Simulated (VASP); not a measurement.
A run of VASP 6.6.1 is set up as follows.

The input INCAR:

```
SYSTEM = HfO2
  ALGO = Normal
  EDIFF = 1E-6
  EDIFFG = -0.01
  ENCUT = 600
  GGA = PE
  IBRION = 2
  ISIF = 4
  ISMEAR = 0
  LASPH = .True.
  LCHARG = .False.
  LREAL = .False.
  LWAVE = .False.
  NELM = 80
  NSW = 60
  PREC = Accurate
  SIGMA = 0.05
```

KPOINTS

```
k-points
0
Gamma
  12 12 6
  0 0 0
```

File POSCAR:

```
HfO2
1.0
    3.2278798447      0.0000000000      0.0000000000
   -1.6139399224      2.7954259459      0.0000000000
    0.0000000000      0.0000000000      5.4590117766
Hf O
1 2
Direct
    0.0000000000      0.0000000000      0.0000000000
    0.3333333333      0.6666666667      0.1765922599
    0.6666666667      0.3333333333      0.8234077401
```

Potentials or basis: VASP PAW PBE potentials, release 64 (Hf_pv, O).

Launch:

```console
$ cat potpaw_PBE.64/Hf_pv/POTCAR potpaw_PBE.64/O/POTCAR > POTCAR
$ mpirun -np 1 vasp_std > vasp.out
```

Problem. Predict the band gap on the k mesh.

Solution. 4.81 eV, indirect (least direct gap 5.06 eV).

Step by step:
| step | energy change (eV) | largest force (eV/Å) | pressure (GPa) | volume (Å³) |
| --- | --- | --- | --- | --- |
| 1 | 0.0000 | 0.0919 | 1.22 | 49.26 |
| 2 | -0.0016 | 0.0290 | 0.38 | 49.26 |
| 3 | -0.0018 | 0.0156 | -0.26 | 49.26 |
| 4 | -0.0019 | 0.0034 | -0.22 | 49.26 |

Caveat: spin-orbit coupling is left out, which moves the levels of the heavy elements. Expect the measured gap to be larger: semilocal functionals such as PBE lack the derivative discontinuity.

Time and hardware: the PBE cell relaxation behind this (3 atoms in its input) took 3.8 min of wall time on one MPI rank of AMD EPYC 7R13. The host was shared with other jobs, which can slow a run.
